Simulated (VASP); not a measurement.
VASP runs on MnAs (space group P6_3/mmc) share one base input (LDA (Ceperley-Alder, Perdew-Zunger), plane waves, VASP's LDA PAW potentials (set 64)) and change the settings named in each case.

### KPOINTS
```
Automatic
0
gamma
  8 8 5
0 0 0
```

### INCAR
```
SYSTEM = MnAs
PREC = Accurate
ENCUT = 300
EDIFF = 1E-6
NELM = 100
ALGO = Normal
LREAL = .FALSE.
LASPH = .TRUE.
ISMEAR = -1
SIGMA = 0.136
LMAXMIX = 4
LWAVE = .FALSE.
LCHARG = .FALSE.
ISIF = 2
ISPIN = 2
LORBIT = 11
```

**POSCAR**
```
MnAs
3.8100630
  1.0000000000   0.0000000000   0.0000000000
 -0.4999998688   0.8660253124   0.0000000000
  0.0000000000   0.0000000000   1.5253529929
Mn As
2 2
Cartesian
  0.0000000000   0.0000000000   0.0000000000
  0.0000000000   0.0000000000   0.7626764964
  0.5000005437   0.2886748155   1.1440147446
 -0.0000004125   0.5773504970   0.3813382482
```

POTCAR, in this order: Mn_pv As (LDA.64 set). Program: vasp_std. The INCAR's line for the spin-polarised start is left out here.

### Question
The input is changed, and against the base run the energy per atom (σ→0) goes up by 0.003 eV/atom; the pressure falls by 0.21 GPa; the cell moment stays essentially unchanged. What was changed between the two runs?
A) SIGMA = 0.8
B) GGA_COMPAT = .FALSE., ISPIN removed, LNONCOLLINEAR = .TRUE., LSORBIT = .TRUE., another spin-polarised start, program vasp_ncl
C) ENCUT = 390
D) KPOINTS 8×8×5 Γ-centred mesh shifted by (0, 0, 0.5)

### Answer
C, ENCUT = 390

The stress at 300 eV is not fully converged with the cut-off: the pressure is 0.21 GPa lower at 390 eV. The run has a spin-polarised start. Other spin orders were not tried in this run.

The structure comes from a computed database's MnAs entry; how it stands against other phases isn't given here. The cell was not relaxed at this level, and it may have been scaled.
